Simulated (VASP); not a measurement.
Calculation: LDA (Ceperley-Alder, Perdew-Zunger), VASP's LDA PAW potentials (set 64) (plane waves; VASP).

A VASP calculation is set up with these files.

### POSCAR
```
YN
1
    0.0000000000     2.4483600000     2.4483600000
    2.4483600000     0.0000000000     2.4483600000
    2.4483600000     2.4483600000     0.0000000000
Y N
1 1
Direct
  0.0000000000   0.0000000000   0.0000000000
  0.5000000000   0.5000000000   0.5000000000
```

**INCAR**
```
# general
SYSTEM  = YN
PREC    = Accurate
ENCUT   = 520
LREAL   = F
LASPH   = T

# electronic loop
EDIFF   = 1E-6
NELM    = 100
ALGO    = Normal
LMAXMIX = 4

# smearing
ISMEAR  = 0
SIGMA   = 0.05

# ions
IBRION  = 2
NSW     = 60
ISIF    = 3
EDIFFG  = -0.01

# output
LWAVE   = F
LCHARG  = F
```

File KPOINTS:
```
K-points
0
Gamma
  8 8 8
0 0 0
```

POTCAR, in this order: Y_sv N (LDA.64 set). Program: vasp_std.

The resulting files:

OSZICAR:
```
       N       E                     dE             d eps       ncg     rms          rms(c)
DAV:   1     0.600126261920E+02    0.60013E+02   -0.88005E+03   696   0.135E+03
DAV:   2    -0.202002268054E+02   -0.80213E+02   -0.73981E+02   936   0.256E+02
DAV:   3    -0.234212144678E+02   -0.32210E+01   -0.32027E+01   932   0.454E+01
DAV:   4    -0.235132178606E+02   -0.92003E-01   -0.91935E-01   928   0.682E+00
DAV:   5    -0.235143186596E+02   -0.11008E-02   -0.11007E-02   880   0.702E-01    0.317E+01
DAV:   6    -0.201581069804E+02    0.33562E+01   -0.18344E+01   792   0.302E+01    0.337E+01
DAV:   7    -0.199023997501E+02    0.25571E+00   -0.13433E+00   836   0.859E+00    0.242E+01
DAV:   8    -0.198636043591E+02    0.38795E-01   -0.29032E-01   852   0.486E+00    0.765E+00
DAV:   9    -0.198524714530E+02    0.11133E-01   -0.32725E-02   776   0.171E+00    0.729E-01
DAV:  10    -0.198526159432E+02   -0.14449E-03   -0.90104E-04   924   0.260E-01    0.560E-01
DAV:  11    -0.198527241815E+02   -0.10824E-03   -0.25862E-04   756   0.179E-01    0.819E-02
DAV:  12    -0.198527191296E+02    0.50519E-05   -0.18066E-05   940   0.398E-02    0.294E-02
DAV:  13    -0.198527191634E+02   -0.33773E-07   -0.27427E-06   768   0.127E-02
   1 F= -.19852719E+02 E0= -.19852649E+02  d E =-.198527E+02
       N       E                     dE             d eps       ncg     rms          rms(c)
DAV:   1    -0.208038374962E+02   -0.95112E+00   -0.21712E+01   936   0.421E+01    0.117E+01
DAV:   2    -0.199789272835E+02    0.82491E+00   -0.15794E+00   820   0.109E+01    0.443E+00
DAV:   3    -0.198082206436E+02    0.17071E+00   -0.82697E-01  1076   0.672E+00    0.496E+00
DAV:   4    -0.198064379532E+02    0.17827E-02   -0.87643E-02  1000   0.218E+00    0.321E+00
DAV:   5    -0.198304521046E+02   -0.24014E-01   -0.38709E-02  1100   0.112E+00    0.274E-01
DAV:   6    -0.198318827816E+02   -0.14307E-02   -0.26167E-03  1128   0.364E-01    0.255E-01
DAV:   7    -0.198326129187E+02   -0.73014E-03   -0.91856E-04  1212   0.236E-01    0.938E-03
DAV:   8    -0.198326117753E+02    0.11434E-05   -0.13302E-05   764   0.324E-02    0.122E-02
DAV:   9    -0.198326134109E+02   -0.16357E-05   -0.13044E-06   728   0.125E-02    0.271E-03
DAV:  10    -0.198326134467E+02   -0.35741E-07   -0.18764E-07   408   0.371E-03
   2 F= -.19832613E+02 E0= -.19832555E+02  d E =0.201057E-01
       N       E                     dE             d eps       ncg     rms          rms(c)
DAV:   1    -0.201791803104E+02   -0.34657E+00   -0.64876E+00   952   0.228E+01    0.625E+00
DAV:   2    -0.199259498691E+02    0.25323E+00   -0.60613E-01   892   0.686E+00    0.273E+00
DAV:   3    -0.198740037289E+02    0.51946E-01   -0.35415E-01  1096   0.396E+00    0.307E+00
DAV:   4    -0.198749681023E+02   -0.96437E-03   -0.25975E-02   908   0.118E+00    0.198E+00
DAV:   5    -0.198849183345E+02   -0.99502E-02   -0.11818E-02  1092   0.783E-01    0.236E-01
DAV:   6    -0.198854624995E+02   -0.54416E-03   -0.33955E-03  1088   0.392E-01    0.141E-01
DAV:   7    -0.198854721047E+02   -0.96052E-05   -0.18239E-04   852   0.148E-01    0.153E-02
DAV:   8    -0.198854733250E+02   -0.12203E-05   -0.97891E-06   936   0.262E-02    0.768E-03
DAV:   9    -0.198854732188E+02    0.10620E-06   -0.54104E-07   472   0.707E-03
   3 F= -.19885473E+02 E0= -.19885310E+02  d E =-.327541E-01
```

**OUTCAR**
```
------------------------ aborting loop because EDIFF is reached ----------------------------------------
  FORCE on cell =-STRESS in cart. coord.  units (eV):
  Direction    XX          YY          ZZ          XY          YZ          ZX
  --------------------------------------------------------------------------------------
  Total       -0.0184405     -0.0184405     -0.0184405      0.0000000      0.0000000     -0.0000000
  in kB       -1.0535229     -1.0535229     -1.0535229      0.0000000      0.0000000     -0.0000000
  external PRESSURE =      -1.0535229 kB  Pullay stress =       0.0000000 kB
  volume of cell :       28.04
      direct lattice vectors                 reciprocal lattice vectors
     0.000000000  2.411404982  2.411404982    -0.207348000  0.207348000  0.207348000
     2.411404982  0.000000000  2.411404982     0.207348000 -0.207348000  0.207348000
     2.411404982  2.411404982 -0.000000000     0.207348000  0.207348000 -0.207348000
 POSITION                                       TOTAL-FORCE (eV/Angst)
 -----------------------------------------------------------------------------------
      0.00000      0.00000      0.00000         0.000000      0.000000      0.000000
      2.41140      2.41140      2.41140        -0.000000     -0.000000     -0.000000
 -----------------------------------------------------------------------------------
    total drift:                                0.000000      0.000000      0.000000
  FREE ENERGIE OF THE ION-ELECTRON SYSTEM (eV)
  ---------------------------------------------------
  free  energy   TOTEN  =       -19.8854732188 eV

  energy  without entropy=      -19.8851476582  energy(sigma->0) =      -19.88531044

 reached required accuracy - stopping structural energy minimisation
```
(Selected blocks of OUTCAR.)

CONTCAR:
```
YN
   1.00000000000000
     0.0000000000000000    2.4114049820367209    2.4114049820367209
     2.4114049820367209    0.0000000000000000    2.4114049820367209
     2.4114049820367209    2.4114049820367209   -0.0000000000000000
  Y               N
     1     1
Direct
     0.0000000000000000    0.0000000000000000    0.0000000000000000
     0.5000000000000000    0.5000000000000000    0.5000000000000000
```

Energy and stress use the plane-wave basis of the starting cell.

The structure comes from a computed database's YN entry (Fm-3m); how it stands against other phases isn't given here. This run relaxes it. Symmetry was kept, so distortions that lower it aren't found.
